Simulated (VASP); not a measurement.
Level of theory: LDA (Ceperley-Alder, Perdew-Zunger), VASP's LDA PAW potentials (set 64) (plane waves; VASP 6.6.1).

A VASP calculation is set up with these files.

**POSCAR**
```
Zr2SN2
1
    3.6321170000     0.0000000000     0.0000000000
   -1.8160590000     3.1455050000     0.0000000000
    0.0000000000     0.0000000000     6.4600500000
Zr S N
2 1 2
Direct
  0.6666670000   0.3333330000   0.2958400000
  0.3333330000   0.6666670000   0.7041600000
  0.0000000000   0.0000000000   0.0000000000
  0.3333330000   0.6666670000   0.3656700000
  0.6666670000   0.3333330000   0.6343300000
```

INCAR:
```
SYSTEM = Zr2SN2
PREC = Accurate; ENCUT = 400; LREAL = .FALSE.
LASPH = .TRUE.
EDIFF = 1E-6; NELM = 100; ALGO = Normal
LMAXMIX = 4
ISMEAR = 0; SIGMA = 0.01
IBRION = 2; NSW = 50; ISIF = 3
EDIFFG = -0.01
LWAVE = .FALSE.; LCHARG = .FALSE.
```

KPOINTS:
```
kpoints
0
Gamma
 5 5 3
```

POTCAR, in this order: Zr_sv S N (LDA.64 set). Program: vasp_std.

What will the output report for the number of irreducible k-points (NKPTS), largest plane-wave count, number of space-group operations, FFT grid (NGX, NGY, NGZ)?

```
Item                                          Result
--------------------------------------  ------------
number of irreducible k-points (NKPTS)            12
largest plane-wave count                        1356
number of space-group operations                  12
FFT grid (NGX, NGY, NGZ)                24 × 24 × 42
```

The structure comes from a computed database's Zr2SN2 entry (P-3m1); how it stands against other phases isn't given here. This run relaxes it. Symmetry was kept, so distortions that lower it aren't found. The run is one of a series of settings (EDIFFG = -0.01, IBRION = 2, ISIF = 3, NSW = 50 against the base run), some of them coarse on purpose.
